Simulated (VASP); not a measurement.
Consider the following.

```xyz
6
Lattice="4.4525 0.0000 0.0000 0.0000 4.4525 0.0000 0.0000 0.0000 3.1478" Properties=species:S:1:pos:R:3 pbc="T T T"
Ir     0.0000     0.0000     0.0000
Ir     2.2262     2.2262     1.5739
O      1.3755     1.3755     0.0000
O      3.6018     0.8507     1.5739
O      0.8507     3.6018     1.5739
O      3.0769     3.0769     0.0000
```

The numbers are results of LDA (Ceperley-Alder, Perdew-Zunger), VASP's LDA PAW potentials (set 64) (plane waves; VASP), not measurements. Run with 600 eV cut-off, 10×10×14 Γ-centred mesh, first-order Methfessel-Paxton smearing of 0.10 eV, potentials Ir O.

Each row applies one change to this cell, which was relaxed at other settings and keeps the small stress of the first row; at a fixed cut-off the stress holds a Pulay part, so it need not integrate to ΔE exactly. Stress is in GPa, positive when the cell is compressed.

```
change                                ΔE (meV/atom)    σxx    σyy    σzz  largest shear component, with its sign (GPa)
------------------------------------  -------------  -----  -----  -----  --------------------------------------------
none                                            0.0  -0.33  -0.33  -0.30                                          0.00
atom 6 (O) moved by 0.020 Å along x             0.7  -0.11   0.00  -0.98                                          0.18
atom 6 (O) moved by -0.020 Å along x            0.6  -0.55  -0.60   0.40                                         -0.13
atom 6 (O) moved by 0.040 Å along x             2.8   0.15   0.42  -1.60                                          0.42
atom 6 (O) moved by -0.040 Å along x            2.6  -0.73  -0.78   1.16                                         -0.21
atom 6 (O) moved by 0.070 Å along x             8.4   0.61   1.23  -2.45                                          0.88
atom 6 (O) moved by -0.070 Å along x            7.9  -0.96  -0.89   2.39                                         -0.25
atom 6 (O) moved by 0.100 Å along x            17.2   1.13   2.23  -3.20                                          1.47
atom 6 (O) moved by -0.100 Å along x           16.1  -1.15  -0.85   3.72                                         -0.19
atom 6 (O) moved by 0.140 Å along x            33.9   1.95   3.90  -4.04                                          2.47
atom 6 (O) moved by -0.140 Å along x           31.4  -1.34  -0.54   5.66                                          0.03
atom 6 (O) moved by 0.180 Å along x            56.3   2.91   5.96  -4.70                                          3.71
atom 6 (O) moved by -0.180 Å along x           51.3  -1.47   0.04   7.77                                          0.36
```

Failed runs are left out, and for metals the shear rows, which the mesh's noise covers.

The compound is IrO2 in the rutile structure.
